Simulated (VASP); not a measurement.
Calculation: PBE GGA, VASP's PBE PAW potentials (set 64) (plane waves; VASP 6.6.1).

VASP input:

**INCAR**
```
GGA=PE
ENCUT=300   ! plane-wave cut-off (eV)
ISIF=2   ! forces and stress, cell fixed
LMAXMIX=4
EDIFFG=-0.1
IBRION=2
LCHARG=.False.
ISMEAR=0
LREAL=.False.
LASPH=.True.
SYSTEM=ZrS2
NELM=100   ! most electronic steps
EDIFF=1E-6   ! SCF stop (eV)
PREC=Accurate
ALGO=Normal   ! blocked Davidson
SIGMA=0.272   ! width (eV)
LWAVE=.False.
NSW=50   ! most ionic steps
```

**POSCAR**
```
ZrS2
1
    3.7105410000     0.0000000000     0.0000000000
   -1.8552710000     3.2134230000     0.0000000000
    0.0000000000     0.0000000000    16.9473320000
Zr S
1 2
Direct
  0.0025130000  -0.0037710000   0.5003140000
  0.3277090000   0.6630850000   0.5852210000
  0.6697790000   0.3406860000   0.4144650000
```

### KPOINTS
```
Automatic mesh
0
Gamma
8 8 1
0 0 0
```

POTCAR, in this order: Zr_sv S (PBE.64 set). Program: vasp_std.

At this cut-off the stress carries a Pulay error, which pulls relaxed volumes low. The cell holds a wide vacuum, so values per volume refer to the whole cell.

Task: What does the run give for the energy per atom (σ→0)?

Result: 
| Item | Result |
|---|---|
| energy per atom (σ→0) | -7.140 eV/atom |

File OSZICAR:
```
...
DAV:   1    -0.214207352655E+02   -0.40874E-03   -0.24052E-01  1088   0.439E+00    0.216E-01
DAV:   2    -0.214214085346E+02   -0.67327E-03   -0.83456E-03  1568   0.728E-01    0.815E-02
DAV:   3    -0.214213755790E+02    0.32956E-04   -0.17103E-04  1512   0.916E-02    0.604E-02
DAV:   4    -0.214213679070E+02    0.76720E-05   -0.46059E-05  1632   0.384E-02    0.321E-02
DAV:   5    -0.214213712450E+02   -0.33379E-05   -0.24617E-05  1584   0.307E-02    0.141E-02
DAV:   6    -0.214213724151E+02   -0.11702E-05   -0.20168E-06  1584   0.966E-03    0.879E-03
DAV:   7    -0.214213728596E+02   -0.44446E-06   -0.26328E-07  1144   0.342E-03
   4 F= -.21421373E+02 E0= -.21421344E+02  d E =-.104583E-02
```

The cell is a sheet with vacuum, built from a generated structure.
